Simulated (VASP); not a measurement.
Calculation: PBEsol GGA, VASP's PBE PAW potentials (set 64) (plane waves; VASP).

A VASP calculation is set up with these files.

File KPOINTS:
```
k-points along high-symmetry lines
15
Line-mode
Reciprocal
  0.000000   0.000000   0.000000 ! GAMMA
  0.000000   0.500000   0.000000 ! X

  0.000000   0.500000   0.000000 ! X
  0.500000   0.500000   0.000000 ! M

  0.500000   0.500000   0.000000 ! M
  0.000000   0.000000   0.000000 ! GAMMA

  0.000000   0.000000   0.000000 ! GAMMA
  0.500000   0.500000   0.500000 ! R

  0.500000   0.500000   0.500000 ! R
  0.000000   0.500000   0.000000 ! X

  0.500000   0.500000   0.500000 ! R
  0.500000   0.500000   0.000000 ! M
```

File POSCAR:
```
Au
1
    2.6940754223     0.0000000000     0.0000000000
    0.0000000000     2.6940754223     0.0000000000
    0.0000000000     0.0000000000     2.6940754223
Au
1
Direct
  0.0000000000   0.0000000000   0.0000000000
```

INCAR:
```
SYSTEM  =  Au
PREC  =  Accurate; ENCUT  =  400; LREAL  =  .FALSE.
LASPH  =  .TRUE.; ICHARG  =  11
EDIFF  =  1E-7; NELM  =  100; ALGO  =  Normal
LMAXMIX  =  6
ISMEAR  =  0; SIGMA  =  0.05
GGA  =  PS
LWAVE  =  .FALSE.; LCHARG  =  .FALSE.; LORBIT  =  11
```

POTCAR, in this order: Au (PBE.64 set). Program: vasp_std. Read from the step before: CHGCAR.

Output

**OUTCAR**
```
 ion  position               nearest neighbor table
   1  0.000  0.000  0.000-
  LATTYP: Found a simple cubic cell.
 ALAT       =     2.6940754223
 Subroutine PRICEL returns:
 Original cell was already a primitive cell.
 Subroutine GETGRP returns: Found 48 space group operations
The static configuration has the point symmetry O_h .
The dynamic configuration has the point symmetry O_h .
 Subroutine INISYM returns: Found 48 space group operations
   k-points           NKPTS =     90   k-points in BZ     NKDIM =     90   number of bands    NBANDS=      9
   number of dos      NEDOS =    301   number of ions     NIONS =      1
   total plane-waves  NPLWV =   5832
   dimension x,y,z NGX =    18 NGY =   18 NGZ =   18
   dimension x,y,z NGXF=    36 NGYF=   36 NGZF=   36
   ions per type =               1
   PREC   = accura    normal or accurate (medium, high low for compatibility)
   ISTART =      0    job   : 0-new  1-cont  2-samecut
   ICHARG =     11    charge: 1-file 2-atom 10-const
   ISPIN  =      1    spin polarized calculation?
   LNONCOLLINEAR =      F non collinear calculations
   LSORBIT =      F    spin-orbit coupling
   INIWAV =      1    electr: 0-lowe 1-rand  2-diag
   ENCUT  =  400.0 eV  29.40 Ry    5.42 a.u.   4.39  4.39  4.39*2*pi/ulx,y,z
   NELM   =    100;   NELMIN=  2; NELMDL= -5     # of ELM steps
   EDIFF  = 0.1E-06   stopping-criterion for ELM
   LREAL  =      F    real-space projection
   NLSPLINE    = F    spline interpolate recip. space projectors
   LMAXMIX     =    6 max onsite mixed and CHGCAR
   VOSKOWN=      0    Vosko Wilk Nusair interpolation
   EDIFFG = 0.1E-05   stopping-criterion for IOM
   NSW    =      0    number of steps for IOM
   NBLOCK =      1;   KBLOCK =      1    inner block; outer block
   IBRION =     -1    ionic relax: 0-MD 1-quasi-New 2-CG
   NFREE  =      0    steps in history (QN), initial steepest desc. (CG)
   ISIF   =      2    stress and relaxation
   ISYM   =      2    0-nonsym 1-usesym 2-fastsym
   TEIN   =    0.0    initial temperature
   TEBEG  =    0.0;   TEEND  =   0.0 temperature during run
   SMASS  =  -3.00    Nose mass-parameter (am)
...
```

File OSZICAR:
```
       N       E                     dE             d eps       ncg     rms          rms(c)
DAV:   1     0.351648214520E+02    0.35165E+02   -0.48447E+03  1854   0.835E+02
DAV:   2    -0.293904347691E+01   -0.38104E+02   -0.35053E+02  1740   0.174E+02
DAV:   3    -0.324705935877E+01   -0.30802E+00   -0.28758E+00  1936   0.151E+01
DAV:   4    -0.324821646087E+01   -0.11571E-02   -0.11570E-02  1847   0.962E-01
DAV:   5    -0.324822777778E+01   -0.11317E-04   -0.11317E-04  1902   0.931E-02
DAV:   6    -0.324822792460E+01   -0.14681E-06   -0.14699E-06  1872   0.102E-02
DAV:   7    -0.324822792665E+01   -0.20583E-08   -0.18929E-08  1626   0.119E-03
   1 F= -.32482279E+01 E0= -.32480449E+01  d E =-.366100E-03
```

File OUTCAR:
```
 val. band max:        7.5860259425   @ k =   0.3214   0.3214   0.3214

 cond. band min:       7.6620128871   @ k =   0.3929   0.3929   0.0000



 k-point     1 :       0.0000    0.0000    0.0000
  band No.  band energies     occupation
      1      -1.4338      2.00000
      2       0.8626      2.00000
      3       0.8626      2.00000
      4       5.4948      2.00000
      5       5.4948      2.00000
      6       5.4948      2.00000
      7      21.0167      0.00000
      8      21.0167      0.00000
      9      21.0167      0.00000

 k-point     2 :       0.0000    0.0357    0.0000
  band No.  band energies     occupation
      1      -1.4007      2.00000
      2       0.8678      2.00000
      3       0.8886      2.00000
      4       5.4712      2.00000
      5       5.4712      2.00000
      6       5.4967      2.00000
      7      20.7195      0.00000
      8      21.0718      0.00000
      9      21.0718      0.00000

 k-point     3 :       0.0000    0.0714    0.0000
  band No.  band energies     occupation
      1      -1.3034      2.00000
      2       0.8833      2.00000
      3       0.9678      2.00000
      4       5.4024      2.00000
      5       5.4024      2.00000
      6       5.5022      2.00000
      7      19.9768      0.00000
      8      21.2345      0.00000
      9      21.2345      0.00000

 k-point     4 :       0.0000    0.1071    0.0000
  band No.  band energies     occupation
      1      -1.1480      2.00000
      2       0.9083      2.00000
      3       1.1032      2.00000
      4       5.2935      2.00000
      5       5.2935      2.00000
      6       5.5111      2.00000
      7      19.0153      0.00000
      8      21.4981      0.00000
      9      21.4981      0.00000

 k-point     5 :       0.0000    0.1429    0.0000
  band No.  band energies     occupation
      1      -0.9451      2.00000
      2       0.9418      2.00000
      3       1.3004      2.00000
      4       5.1526      2.00000
...
```

The density is held fixed in this step, so its total energy and stress have no physical meaning. Unless said otherwise, spin-orbit coupling is left out, though it shifts the bands of the heavy elements here.

The structure was generated: Au was put into the simple-cubic type (Pm-3m), which need not be its known phase. It was relaxed first. It is a metal: with 11 valence electrons per cell and no spin polarization, a band must be partly filled. The "val. band max" and "cond. band min" in OUTCAR are only the highest filled and lowest empty levels at the sampled k-points, and the space between them is no band gap.
